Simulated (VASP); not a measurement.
Level of theory: PBE GGA, VASP's PBE PAW potentials (set 64) (plane waves; VASP).

The input files of a VASP run:

KPOINTS:
```
Automatic mesh
0
Gamma
15 15 15
0 0 0
```

**INCAR**
```
# general
SYSTEM  = VN
PREC    = Accurate
ENCUT   = 520   # plane-wave cut-off (eV)
LREAL   = .FALSE.
LASPH   = .TRUE.   # aspherical one-centre terms

# electronic loop
EDIFF   = 1E-7   # SCF stop (eV)
NELM    = 100
ALGO    = Normal   # blocked Davidson
LMAXMIX = 4   # l cut-off of mixed one-centre charges

# smearing
ISMEAR  = 1
SIGMA   = 0.1

# functional
GGA     = PE   # PBE

# ions
ISIF    = 2   # forces and stress, cell fixed

# output
LWAVE   = .FALSE.
LCHARG  = .FALSE.
```

**POSCAR**
```
VN
1
    0.0000000000     2.0392342276     2.0392342276
    2.0392342276     0.0000000000     2.0392342276
    2.0392342276     2.0392342276     0.0000000000
V N
1 1
Direct
  0.0000000000   0.0000000000   0.0000000000
  0.5000000000   0.5000000000   0.5000000000
```

POTCAR, in this order: V_sv N (PBE.64 set). Program: vasp_std.

Output of the run:

### OSZICAR
```
       N       E                     dE             d eps       ncg     rms          rms(c)
DAV:   1     0.148655325932E+03    0.14866E+03   -0.10178E+04  3120   0.158E+03
DAV:   2    -0.169268514554E+02   -0.16558E+03   -0.16041E+03  3340   0.427E+02
DAV:   3    -0.244820099557E+02   -0.75552E+01   -0.74559E+01  3420   0.933E+01
DAV:   4    -0.246074618422E+02   -0.12545E+00   -0.12165E+00  3580   0.108E+01
DAV:   5    -0.246088109077E+02   -0.13491E-02   -0.13489E-02  3476   0.107E+00    0.318E+01
DAV:   6    -0.203483055507E+02    0.42605E+01   -0.31913E+01  3936   0.736E+01    0.955E+00
DAV:   7    -0.194214365251E+02    0.92687E+00   -0.77852E+00  3616   0.362E+01    0.103E+01
DAV:   8    -0.193140917449E+02    0.10734E+00   -0.83814E-01  3329   0.140E+01    0.149E+00
DAV:   9    -0.192843720642E+02    0.29720E-01   -0.81016E-02  3619   0.435E+00    0.318E-01
DAV:  10    -0.192838883850E+02    0.48368E-03   -0.56076E-03  3270   0.938E-01    0.298E-01
DAV:  11    -0.192836888846E+02    0.19950E-03   -0.10016E-03  3185   0.433E-01    0.871E-02
DAV:  12    -0.192837020564E+02   -0.13172E-04   -0.23849E-04  3170   0.199E-01    0.860E-02
DAV:  13    -0.192836841649E+02    0.17891E-04   -0.67129E-05  3160   0.104E-01    0.494E-03
DAV:  14    -0.192836842068E+02   -0.41925E-07   -0.67503E-07  3535   0.100E-02
   1 F= -.19283684E+02 E0= -.19283286E+02  d E =-.119610E-02
```

**OUTCAR**
```
------------------------ aborting loop because EDIFF is reached ----------------------------------------
  FORCE on cell =-STRESS in cart. coord.  units (eV):
  Direction    XX          YY          ZZ          XY          YZ          ZX
  --------------------------------------------------------------------------------------
  Total        1.0746835      1.0746835      1.0746835     -0.0000000     -0.0000000      0.0000000
  in kB      101.5219243    101.5219243    101.5219243     -0.0000000     -0.0000000      0.0000000
  external PRESSURE =     101.5219243 kB  Pullay stress =       0.0000000 kB
  volume of cell :       16.96
      direct lattice vectors                 reciprocal lattice vectors
     0.000000000  2.039234228  2.039234228    -0.245190078  0.245190078  0.245190078
     2.039234228  0.000000000  2.039234228     0.245190078 -0.245190078  0.245190078
     2.039234228  2.039234228  0.000000000     0.245190078  0.245190078 -0.245190078
  FREE ENERGIE OF THE ION-ELECTRON SYSTEM (eV)
  ---------------------------------------------------
  free  energy   TOTEN  =       -19.2836842068 eV

  energy  without entropy=      -19.2824881044  energy(sigma->0) =      -19.28328551
```
(Selected blocks of OUTCAR.)

The compound is VN in the rock salt structure, which distorts at low temperature. This cell is one point of a volume scan, at 0.97 of the reference volume. The run is not spin-polarised, so no magnetic state was tried. VASP warned that the highest band is occupied, so more bands are needed.
